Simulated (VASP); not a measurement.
A cell of HfN (rock salt) near equilibrium:

```
CELL_PARAMETERS angstrom
      0.00000     2.26717     2.26717
      2.26717     0.00000     2.26717
      2.26717     2.26717     0.00000
ATOMIC_POSITIONS crystal
  Hf 0.00000 0.00000 0.00000
  N  0.50000 0.50000 0.50000
```

Calculation: PBE GGA, VASP's PBE PAW potentials (set 64) (plane waves; VASP 6.6.1).

| run | ΔE (meV/atom) | σxx | σyy | σzz | largest shear component, with its sign (GPa) | largest force (eV/Å) |
|---|---|---|---|---|---|---|
| as it is | 0.0 | -0.07 | -0.07 | -0.07 | 0.00 | 0.000 |
| after one change | 1.8 | -0.05 | 0.15 | -0.05 | 0.00 | 0.292 |
Stress is in GPa, positive when the cell is compressed.

Question: Which change was made?
(A) uniaxial strain of -1.5 % along z
(B) isotropic strain of +0.5 %
(C) biaxial strain of +3.0 % in the xz plane
(D) atom 2 (N) moved by 0.025 Å along y

Answer: D, atom 2 (N) moved by 0.025 Å along y

The compound is HfN in the rock salt structure. The electron count is odd and the run is not spin-polarised, which forces a metal.
